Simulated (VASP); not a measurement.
```
VN
1.0
    0.00000     2.05284     2.05284
    2.05284     0.00000     2.05284
    2.05284     2.05284     0.00000
V N
1 1
Cartesian
  0.00000   0.00000   0.00000
  2.05284   2.05284   2.05284
```

Method: r2SCAN meta-GGA, VASP's PBE PAW potentials (set 64) (plane waves; VASP). Numerical set-up: 520 eV cut-off, 17×17×17 Γ-centred mesh, tetrahedra with Blöchl corrections, potentials V_sv N.

Problem. Tabulate the total density of states (states/eV per cell) against energy (eV; zero at the valence-band maximum or, without a gap, the Fermi level).

Solution. 
(E (eV), DOS (states/eV)): (-9.92, 0.00); (-9.81, 0.00); (-9.58, 0.00); (-9.46, 0.00); (-9.23, 0.08); (-9.12, 0.15); (-8.89, 0.26); (-8.77, 0.31); (-8.54, 0.43); (-8.43, 0.50); (-8.20, 0.80); (-8.09, 0.95); (-7.86, 1.12); (-7.74, 1.20); (-7.51, 1.37); (-7.39, 1.06); (-7.28, 0.97); (-7.05, 0.93); (-6.94, 0.65); (-6.71, 0.56); (-6.59, 1.93); (-6.36, 2.56); (-6.25, 2.47); (-6.02, 3.21); (-5.90, 2.36); (-5.67, 1.71); (-5.56, 1.54); (-5.33, 1.31); (-5.21, 1.20); (-4.98, 0.99); (-4.87, 0.92); (-4.64, 0.81); (-4.52, 0.76); (-4.41, 0.69); (-4.18, 0.49); (-4.07, 0.34); (-3.83, 0.19); (-3.72, 0.16); (-3.49, 0.13); (-3.38, 0.13); (-3.15, 0.13); (-3.03, 0.14); (-2.80, 0.16); (-2.69, 0.18); (-2.46, 0.22); (-2.34, 0.25); (-2.11, 0.32); (-2.00, 0.36); (-1.88, 0.41); (-1.65, 0.54); (-1.54, 0.61); (-1.31, 0.69); (-1.19, 0.73); (-0.96, 0.83); (-0.85, 0.88); (-0.62, 0.99); (-0.50, 1.06); (-0.27, 1.30); (-0.16, 1.50); (0.07, 1.66); (0.18, 1.54); (0.41, 2.51); (0.53, 3.41); (0.76, 2.99); (0.87, 2.53); (0.99, 2.15); (1.22, 4.83); (1.33, 6.01); (1.56, 0.71); (1.68, 0.61); (1.91, 0.68); (2.02, 0.78); (2.25, 0.86); (2.37, 0.99); (2.60, 1.07); (2.71, 1.08); (2.94, 1.23); (3.06, 1.35); (3.29, 1.31); (3.40, 1.34)
Within 2 eV below the Fermi level the largest weight inside VASP's projection spheres is V d.

The compound is VN in the rock salt structure, which distorts at low temperature. It was relaxed first. The run is not spin-polarised, so no magnetic state was tried. VASP warned that the highest band is occupied, so more bands are needed.
